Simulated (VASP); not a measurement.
Level of theory: revPBE GGA, VASP's PBE PAW potentials (set 64) (plane waves; VASP 6.6.1).

Input for VASP

POSCAR:
```
As
1
    7.4491355802    -1.8193442675     1.1998802748
    7.4491355802     1.8193442675     1.1998802748
    6.5197794210     0.0000000000     4.2109162484
As
2
Direct
  0.1977695941   0.1977695941   0.1977695942
  0.8022304059   0.8022304059   0.8022304058
```

File KPOINTS:
```
k-points along high-symmetry lines
12
Line-mode
Reciprocal
  0.000000   0.000000   0.000000 ! GAMMA
  0.500000   0.500000   0.500000 ! T

  0.500000   0.500000   0.500000 ! T
  0.769824   0.230176   0.500000 ! H_2

  0.500000  -0.230176   0.230176 ! H_0
  0.500000   0.000000   0.000000 ! L

  0.500000   0.000000   0.000000 ! L
  0.000000   0.000000   0.000000 ! GAMMA

  0.000000   0.000000   0.000000 ! GAMMA
  0.365088  -0.365088  -0.000000 ! S_0

  0.634912  -0.000000   0.365088 ! S_2
  0.500000  -0.000000   0.500000 ! F

  0.500000  -0.000000   0.500000 ! F
  0.000000   0.000000   0.000000 ! GAMMA
```

INCAR:
```
SYSTEM = As
PREC = Accurate
ENCUT = 520
EDIFF = 1E-7
NELM = 100
ALGO = Normal
LREAL = .FALSE.
LASPH = .TRUE.
ISMEAR = 0
SIGMA = 0.05
GGA = RE
LMAXMIX = 4
LWAVE = .FALSE.
LCHARG = .FALSE.
LORBIT = 11
ICHARG = 11
```

POTCAR, in this order: As (PBE.64 set). Program: vasp_std. Read from the step before: CHGCAR.

Output of the run:

**OUTCAR**
```
 ion  position               nearest neighbor table
   1  0.198  0.198  0.198-   2 2.52   2 2.52   2 2.52
   2  0.802  0.802  0.802-   1 2.52   1 2.52   1 2.52
  LATTYP: Found a trigonal (rhomboedric) cell.
 ALAT       =     7.7614011061
 COS(alpha) =     0.8901045948
 Subroutine PRICEL returns:
 Original cell was already a primitive cell.
 Subroutine GETGRP returns: Found 12 space group operations
The static configuration has the point symmetry D_3d.
The dynamic configuration has the point symmetry D_3d.
 Subroutine INISYM returns: Found 12 space group operations
   k-points           NKPTS =     84   k-points in BZ     NKDIM =     84   number of bands    NBANDS=      9
   number of dos      NEDOS =    301   number of ions     NIONS =      2
   total plane-waves  NPLWV = 216000
   dimension x,y,z NGX =    60 NGY =   60 NGZ =   60
   dimension x,y,z NGXF=   120 NGYF=  120 NGZF=  120
   ions per type =               2
   PREC   = accura    normal or accurate (medium, high low for compatibility)
   ISTART =      0    job   : 0-new  1-cont  2-samecut
   ICHARG =     11    charge: 1-file 2-atom 10-const
   ISPIN  =      1    spin polarized calculation?
   LNONCOLLINEAR =      F non collinear calculations
   LSORBIT =      F    spin-orbit coupling
   INIWAV =      1    electr: 0-lowe 1-rand  2-diag
...
```

File OSZICAR:
```
       N       E                     dE             d eps       ncg     rms          rms(c)
DAV:   1     0.436231547738E+02    0.43623E+02   -0.36873E+03  1512   0.824E+02
DAV:   2    -0.443789016771E+01   -0.48061E+02   -0.46967E+02  2315   0.117E+02
DAV:   3    -0.683056031708E+01   -0.23927E+01   -0.23871E+01  1927   0.338E+01
DAV:   4    -0.685423457511E+01   -0.23674E-01   -0.23662E-01  1964   0.355E+00
DAV:   5    -0.685436411142E+01   -0.12954E-03   -0.12954E-03  1827   0.232E-01
DAV:   6    -0.685436528328E+01   -0.11719E-05   -0.11719E-05  2013   0.192E-02
DAV:   7    -0.685436529176E+01   -0.84835E-08   -0.84805E-08  1907   0.127E-03
   1 F= -.68543653E+01 E0= -.68543653E+01  d E =-.721852E-13
```

OUTCAR:
```
 val. band max:       -0.4111775255   @ k =   0.5000   0.5000   0.5000

 cond. band min:       1.2407541849   @ k =   0.3182   0.0000   0.0000



 k-point     1 :       0.0000    0.0000    0.0000
  band No.  band energies     occupation
      1     -13.6530      2.00000
      2      -7.4454      2.00000
      3      -0.9063      2.00000
      4      -0.4113      2.00000
      5      -0.4113      2.00000
      6       1.5842      0.00000
      7       3.0683      0.00000
      8       3.0683      0.00000
      9       5.3301      0.00000

 k-point     2 :       0.0455    0.0455    0.0455
  band No.  band energies     occupation
      1     -13.6530      2.00000
      2      -7.4457      2.00000
      3      -0.9026      2.00000
      4      -0.4113      2.00000
      5      -0.4113      2.00000
      6       1.5815      0.00000
      7       3.0683      0.00000
      8       3.0683      0.00000
      9       5.3089      0.00000

 k-point     3 :       0.0909    0.0909    0.0909
  band No.  band energies     occupation
      1     -13.6529      2.00000
      2      -7.4465      2.00000
      3      -0.8916      2.00000
      4      -0.4113      2.00000
      5      -0.4113      2.00000
      6       1.5734      0.00000
      7       3.0682      0.00000
      8       3.0682      0.00000
      9       5.2497      0.00000

 k-point     4 :       0.1364    0.1364    0.1364
  band No.  band energies     occupation
      1     -13.6529      2.00000
      2      -7.4477      2.00000
      3      -0.8740      2.00000
      4      -0.4113      2.00000
      5      -0.4113      2.00000
      6       1.5603      0.00000
      7       3.0681      0.00000
      8       3.0681      0.00000
      9       5.1631      0.00000

 k-point     5 :       0.1818    0.1818    0.1818
  band No.  band energies     occupation
      1     -13.6528      2.00000
      2      -7.4493      2.00000
      3      -0.8509      2.00000
      4      -0.4113      2.00000
...
```

The density is held fixed in this step, so its total energy and stress have no physical meaning.

The compound is As in the a7 structure. It was relaxed first, which changed the volume by +99 %: revPBE without a dispersion correction let the layers drift apart. The bands and the gap are therefore those of nearly isolated layers (note the flat bands from GAMMA to T), not of bulk grey arsenic, which is a semimetal.
